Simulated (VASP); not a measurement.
All values below come from revPBE GGA, VASP's PBE PAW potentials (set 64) (plane waves; VASP).

VASP input:

KPOINTS:
```
Automatic mesh
0
G
10 10 2
```

INCAR:
```
# general
SYSTEM  = GaS
PREC    = Accurate
ENCUT   = 300   # plane-wave cut-off (eV)
LREAL   = .FALSE.   # projection in real space or not
LASPH   = .TRUE.   # aspherical one-centre terms

# electronic loop
EDIFF   = 1E-6   # SCF stop (eV)
NELM    = 100
ALGO    = Normal   # blocked Davidson
LMAXMIX = 4

# smearing
ISMEAR  = 0
SIGMA   = 0.01   # width (eV)

# functional
GGA     = RE

# ions
ISIF    = 2

# output
LWAVE   = .FALSE.
LCHARG  = .FALSE.
```

**POSCAR**
```
GaS
1
    3.6388840000     0.0000000000     0.0000000000
   -1.8194420000     3.1513660000     0.0000000000
    0.0000000000     0.0000000000    16.2180460000
Ga S
4 4
Direct
  0.3333330000   0.6666670000   0.3264500000
  0.6666670000   0.3333330000   0.6735500000
  0.6666670000   0.3333330000   0.8264500000
  0.3333330000   0.6666670000   0.1735500000
  0.3333330000   0.6666670000   0.8931500000
  0.6666670000   0.3333330000   0.1068500000
  0.6666670000   0.3333330000   0.3931500000
  0.3333330000   0.6666670000   0.6068500000
```

POTCAR, in this order: Ga_d S (PBE.64 set). Program: vasp_std.

At this cut-off the stress carries a Pulay error, which pulls relaxed volumes low.

### Question
What does the run give for the energy per atom (σ→0), pressure?

### Answer

| Quantity | Value |
|---|---|
| energy per atom (σ→0) | -375.1 kJ/mol of atoms |
| pressure | 1.02 GPa |

### OSZICAR
```
...
DAV:   9    -0.310970561296E+02   -0.44546E-02   -0.29815E-02  2932   0.116E+00    0.338E-01
DAV:  10    -0.310962789359E+02    0.77719E-03   -0.39784E-03  3780   0.455E-01    0.241E-01
DAV:  11    -0.310971511655E+02   -0.87223E-03   -0.27230E-03  2785   0.271E-01    0.108E-01
DAV:  12    -0.310972183190E+02   -0.67154E-04   -0.18523E-04  3321   0.149E-01    0.293E-02
DAV:  13    -0.310972621823E+02   -0.43863E-04   -0.10608E-04  2846   0.504E-02    0.218E-02
DAV:  14    -0.310972663390E+02   -0.41567E-05   -0.22049E-05  2980   0.273E-02    0.412E-03
DAV:  15    -0.310972671059E+02   -0.76687E-06   -0.32090E-06  2325   0.960E-03
   1 F= -.31097267E+02 E0= -.31097267E+02  d E =-.223849E-51
```

The structure comes from a computed database's GaS entry; how it stands against other phases isn't given here. The cell was not relaxed at this level.
